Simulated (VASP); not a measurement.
# Molecules with chlorine: screened Coulomb integrals of an active space by constrained RPA

PBE, constrained RPA for the effective Coulomb interaction, VASP 6.6.1. Room added around the molecule (Å): 8; Cutoff of the response function (eV): 80; k mesh: 1 × 1 × 1. Cutoff, mesh and other numerical settings are chosen for each system.

| System | SMILES | Target states | Screened Coulomb integral, mean over all pairs of target states (eV) | Bare Coulomb integral, mean over all pairs (eV) |
|---|---|---|---|---|
| C₂HBrCl₂ | ClC=C(Cl)Br | HOMO-1 to LUMO+1 | 5.92 | 7.52 |
| SiH₂BrCl | Cl[SiH2]Br | HOMO-1 to LUMO+1 | 5.95 | 7.21 |
| GeBrCl | [Cl][Ge][Br] | HOMO-1 to LUMO+1 | 5.94 | 7.22 |
| CdBrCl | [Cl][Cd][Br] | HOMO-1 to LUMO+2 | 5.58 | 6.65 |
| InHICl | [Cl][InH][I] | HOMO-1 to LUMO+1 | 5.57 | 6.86 |
| SnH₂ICl | [Cl][SnH2][I] | HOMO-1 to LUMO+1 | 5.49 | 6.79 |
| CHICl₂ | ClC(Cl)I | HOMO-1 to LUMO+1 | ? | ? |
| GaICl₂ | [Cl][Ga]([Cl])[I] | HOMO-1 to LUMO+1 | 5.67 | 7.10 |

What does the same calculation give for CHICl₂?

## Answer

Screened Coulomb integral, mean over all pairs of target states (eV): 5.89; Bare Coulomb integral, mean over all pairs (eV): 7.48.

Limits: noted for CdBrCl: bands 12 and 13 have equal energies, and equal levels are mixed arbitrarily, so single integrals with them aren't fixed.

## Input for GeBrCl

INCAR.step1:
```
  ENCUT = 420
  PREC = Accurate
  ISMEAR = -1
  SIGMA = 0.02
  LASPH = True
  EDIFF = 1E-7
  GGA = PE
  ALGO = Normal
  NELM = 150
  LWAVE = True
  LCHARG = False
```

INCAR.step2, as INCAR.step1 but for:
```
- NELM = 150
+ NELM = 40
+ NELMIN = 12
+ NBANDS = 297
+ LOPTICS = True
```

INCAR.step3:
```
ENCUT = 420
PREC = Accurate
ISMEAR = -1
SIGMA = 0.02
LASPH = T
GGA = PE
ALGO = CRPA
NBANDS = 300
ENCUTGW = 80
PRECFOCK = Fast
LOCALIZED_BASIS = BLOCH
LWAVE = F
LCHARG = F
NCRPA_BANDS = 13 14 15 16
NTARGET_STATES = 13 14 15 16
```

KPOINTS:
```
k-points
0
Gamma
  1 1 1
```

POSCAR:
```
GeBrCl
1.0
    9.2700000000      0.0000000000      0.0000000000
    0.0000000000     11.4600000000      0.0000000000
    0.0000000000      0.0000000000      8.8500000000
Cl Ge Br
1 1 1
Direct
    0.5680474600      0.6509555000      0.5480904000
    0.4312945000      0.5150479900      0.4519096000
    0.5687055000      0.3490445000      0.5075254200
```

Commands (each step's output is kept before the next begins):
```
cat potpaw_PBE.64/Cl_GW/POTCAR potpaw_PBE.64/Ge_d_GW/POTCAR potpaw_PBE.64/Br_GW/POTCAR > POTCAR
cp INCAR.step1 INCAR
mpirun -np 4 vasp_std > vasp.out
cp INCAR.step2 INCAR
mpirun -np 4 vasp_std > vasp.out
cp INCAR.step3 INCAR
mpirun -np 4 vasp_std > vasp.out
```

Cost: 8 timed runs behind this (inputs of 3 to 6 atoms) needed 48 s to 2.6 min of wall time each (median 1.9 min), on 4 MPI ranks of various AMD EPYC and Intel Xeon processors. The hosts were shared, so the times are rough.
